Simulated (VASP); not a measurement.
Method: PBEsol GGA, VASP's PBE PAW potentials (set 64) (plane waves; VASP).

A VASP calculation is set up with these files.

POSCAR:
```
CrN
1
    0.0000000000     2.0954300000     2.0954300000
    2.0954300000     0.0000000000     2.0954300000
    2.0954300000     2.0954300000     0.0000000000
Cr N
1 1
Direct
  0.0046110000   0.0009190000   0.0090820000
  0.4953890000   0.4990810000   0.4909180000
```

KPOINTS:
```
Automatic mesh
0
Gamma
8 8 8
0 0 0
```

**INCAR**
```
ISMEAR  =  -1
SIGMA  =  0.1
LASPH  =  .TRUE.   ! aspherical one-centre terms
LREAL  =  .FALSE.
SYSTEM  =  CrN
PREC  =  Accurate
EDIFF  =  1E-6   ! SCF stop (eV)
ISPIN  =  2
ALGO  =  Normal   ! blocked Davidson
NELM  =  100   ! most electronic steps
LWAVE  =  .FALSE.
LMAXMIX  =  4
LCHARG  =  .FALSE.
LORBIT  =  11   ! lm-projected
ISIF  =  2   ! forces and stress, cell fixed
GGA  =  PS
ENCUT  =  400   ! plane-wave cut-off (eV)
```

POTCAR, in this order: Cr_pv N (PBE.64 set). Program: vasp_std. The INCAR's line for the spin-polarised start is left out here.

Output of the run:

### OSZICAR
```
       N       E                     dE             d eps       ncg     rms          rms(c)
DAV:   1     0.115022841391E+03    0.11502E+03   -0.83709E+03 14618   0.116E+03
DAV:   2    -0.188254805568E+02   -0.13385E+03   -0.12750E+03 15334   0.331E+02
DAV:   3    -0.238529884743E+02   -0.50275E+01   -0.49519E+01 18160   0.718E+01
DAV:   4    -0.238988562420E+02   -0.45868E-01   -0.45796E-01 16760   0.718E+00
DAV:   5    -0.238993492252E+02   -0.49298E-03   -0.49290E-03 19160   0.666E-01    0.220E+01
DAV:   6    -0.216538071812E+02    0.22455E+01   -0.27906E+01 18066   0.695E+01    0.153E+01
DAV:   7    -0.198214623238E+02    0.18323E+01   -0.94538E+00 17396   0.438E+01    0.707E+00
DAV:   8    -0.196781160979E+02    0.14335E+00   -0.60018E-01 15490   0.943E+00    0.364E+00
DAV:   9    -0.197238604151E+02   -0.45744E-01   -0.14198E-01 17484   0.452E+00    0.183E+00
DAV:  10    -0.197151420567E+02    0.87184E-02   -0.24746E-02 15654   0.236E+00    0.102E+00
DAV:  11    -0.197113201391E+02    0.38219E-02   -0.62101E-03 16206   0.113E+00    0.447E-01
DAV:  12    -0.197098097251E+02    0.15104E-02   -0.34219E-03 16138   0.775E-01    0.147E-01
DAV:  13    -0.197098103582E+02   -0.63316E-06   -0.26529E-04 15602   0.189E-01    0.837E-02
DAV:  14    -0.197098419109E+02   -0.31553E-04   -0.61044E-05 15904   0.841E-02    0.306E-02
DAV:  15    -0.197098477865E+02   -0.58756E-05   -0.69575E-06 15730   0.362E-02    0.706E-03
DAV:  16    -0.197098474492E+02    0.33734E-06   -0.33076E-07  7634   0.849E-03
   1 F= -.19709847E+02 E0= -.19677219E+02  d E =-.652573E-01  mag=     2.4509
```

File OUTCAR:
```
------------------------ aborting loop because EDIFF is reached ----------------------------------------
  FORCE on cell =-STRESS in cart. coord.  units (eV):
  Direction    XX          YY          ZZ          XY          YZ          ZX
  --------------------------------------------------------------------------------------
  Total       -2.5371347     -2.4708492     -2.5891797      0.0239022      0.0135593      0.0102937
  in kB     -220.9045408   -215.1331560   -225.4360207      2.0811274      1.1805859      0.8962575
  external PRESSURE =    -220.4912392 kB  Pullay stress =       0.0000000 kB
  volume of cell :       18.40
      direct lattice vectors                 reciprocal lattice vectors
     0.000000000  2.095430000  2.095430000    -0.238614509  0.238614509  0.238614509
     2.095430000  0.000000000  2.095430000     0.238614509 -0.238614509  0.238614509
     2.095430000  2.095430000  0.000000000     0.238614509  0.238614509 -0.238614509
 POSITION                                       TOTAL-FORCE (eV/Angst)
 -----------------------------------------------------------------------------------
      0.02096      0.02869      0.01159        -0.029658     -0.048210     -0.014108
      2.07447      2.06674      2.08384         0.029658      0.048210      0.014108
 -----------------------------------------------------------------------------------
    total drift:                               -0.000077     -0.000113     -0.000163
  FREE ENERGIE OF THE ION-ELECTRON SYSTEM (eV)
  ---------------------------------------------------
  free  energy   TOTEN  =       -19.7098474492 eV

  energy  without entropy=      -19.6445901436  energy(sigma->0) =      -19.67721880

 total charge

# of ion       s       p       d       tot
------------------------------------------
    1        0.278   6.331   4.186  10.795
    2        1.245   2.398   0.000   3.643
--------------------------------------------------
tot          1.523   8.729   4.186  14.438

 magnetization (x)

# of ion       s       p       d       tot
------------------------------------------
    1        0.018   0.012   2.381   2.411
    2       -0.005  -0.042   0.000  -0.047
--------------------------------------------------
tot          0.013  -0.030   2.381   2.364
```
(Selected blocks of OUTCAR.)

At this cut-off the stress carries a Pulay error, which pulls relaxed volumes low. The run has a spin-polarised start. Other spin orders were not tried in this run.

The structure comes from a computed database's CrN entry; how it stands against other phases isn't given here. The cell was not relaxed at this level, atoms are displaced from their ideal sites. The k-mesh is coarse (spacing up to 0.32 per Å, 2π included), so the numbers may not be converged in it.
